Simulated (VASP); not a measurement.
VASP runs on MoS2 share one base input (LDA (Ceperley-Alder, Perdew-Zunger), plane waves, VASP's LDA PAW potentials (set 64)) and change the settings named in each case.

INCAR:
```
SIGMA = 0.136
LASPH = .TRUE.
LMAXMIX = 4
ISIF = 2   ! forces and stress, cell fixed
LWAVE = .FALSE.
LREAL = .FALSE.
NELM = 100
SYSTEM = MoS2
LCHARG = .FALSE.
PREC = Accurate
EDIFF = 1E-6   ! SCF stop (eV)
ENCUT = 300
ISMEAR = 0   ! Gaussian
ALGO = Normal   ! blocked Davidson
```

### KPOINTS
```
Regular mesh
0
G
  5 5 1
0 0 0
```

### POSCAR
```
MoS2
3.18430
  1.0000000000   0.0000000000   0.0000000000
 -0.5000000000   0.8660251861   0.0000000000
  0.0000000000   0.0000000000   8.7598530289
Mo S
3 6
Direct
  0.6554860000   0.3460040000   0.3561130000
  0.3324910000   0.6811380000   0.5873310000
  0.0191330000   0.0037330000   0.8212070000
  0.3180930000   0.6512390000   0.1811720000
 -0.0113170000   0.0174150000   0.3015620000
  0.0142290000   0.0022860000   0.4125020000
  0.6778950000   0.3451050000   0.5304330000
  0.6619430000   0.3141140000   0.6431490000
  0.3320460000   0.6389670000   0.7647130000
```

POTCAR, in this order: Mo_sv S (LDA.64 set). Program: vasp_std.

```
change                                                                 E(σ→0) (eV/atom)  largest force (eV/Å)  −TS (eV)
---------------------------------------------------------------------  ----------------  --------------------  --------
base run                                                                        -7.4502                 1.849   -0.0483
IVDW = 11 (refused)                                                                   -                     -         -
KPOINTS 10×10×1 Γ-centred mesh                                                  -7.4584                 1.846   -0.0404
KPOINTS 2×2×1 Γ-centred mesh                                                    -7.1725                 1.930   -0.1521
SIGMA = 0.5                                                                     -7.4527                   ___       ___
LDAU = .TRUE., LDAUJ = 0 0, LDAUL = 2 -1, LDAUTYPE = 2, LDAUU = 4.0 0           -5.8677                 1.581   -0.0437
```

**Question.** Complete the blanks.

**Answer.** 
- SIGMA = 0.5, largest force (eV/Å): 1.878
- SIGMA = 0.5, −TS (eV): -0.5056

Energies of different potentials or functionals have different zeros.  The cell holds a wide vacuum, so values per volume refer to the whole cell.

Left out are runs that ran out of time, are held back, or changed the cell or the kind of run, fixed moments of cells without a moment, rows past the twelfth, gaps on odd meshes, pressures of charged cells and columns that move by less than the noise.

The cell is a thin cut of layered MoS2 with vacuum, not an intact sheet: two S–Mo–S layers are whole, but the third is cut through, which leaves its Mo bare on one side and its missing S as a detached layer at the other end of the slab. The atoms are also displaced from their ideal sites and not relaxed. The forces, energies and −TS belong to this broken slab, not to pristine MoS2.
